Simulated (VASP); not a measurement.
A convergence study with VASP on InN (space group no. 186 when undisturbed): a few settings are varied, all else stays as given below, so the limit is that of these other settings. One atom is moved off its site, so that forces are finite.

```yaml
crystal:
  lattice:
    - [1.76115, -3.05040, 0.00000]
    - [1.76115, 3.05040, 0.00000]
    - [0.00000, 0.00000, 5.67150]
  atoms:
    - { symbol: In, position: [0.66667, 0.33333, 0.50882] }
    - { symbol: In, position: [0.33333, 0.66667, 0.00000] }
    - { symbol: N, position: [0.66667, 0.33333, 0.87900] }
    - { symbol: N, position: [0.33333, 0.66667, 0.37900] }
```

Computed with PBE GGA, VASP's PBE PAW potentials (set 64) (plane waves; VASP 6.6.1). The last row used: 400 eV cut-off, 8×8×5 Γ-centred mesh, Fermi-Dirac smearing of 0.050 eV, potentials In_d N.

```tsv
setting	E (eV/atom)	pressure (GPa)	largest force (eV/Å)	irreducible k-points
EDIFF = 1E-01	-5.3295	8.06	0.929	40
EDIFF = 1E-02	-5.3287	5.25	0.927	40
EDIFF = 1E-03	-5.3289	5.18	0.924	40
EDIFF = 1E-04	-5.3289	5.39	0.922	40
EDIFF = 1E-05	-5.3289	5.36	0.924	40
EDIFF = 1E-06	-5.3289	5.37	0.924	40
EDIFF = 1E-07	-5.3289	5.38	0.924	40
EDIFF = 1E-08	-5.3289	5.38	0.924	40
EDIFF = 1E-10	-5.3289	5.38	0.924	40
```

Left out are rungs that failed or repeat a setting and relaxations that didn't move; long series are thinned to 24 rows.

The structure is a typed InN crystal (wurtzite, space group no. 156 with the atom displaced). The cell was not relaxed at this level, it is distorted from the ideal structure.
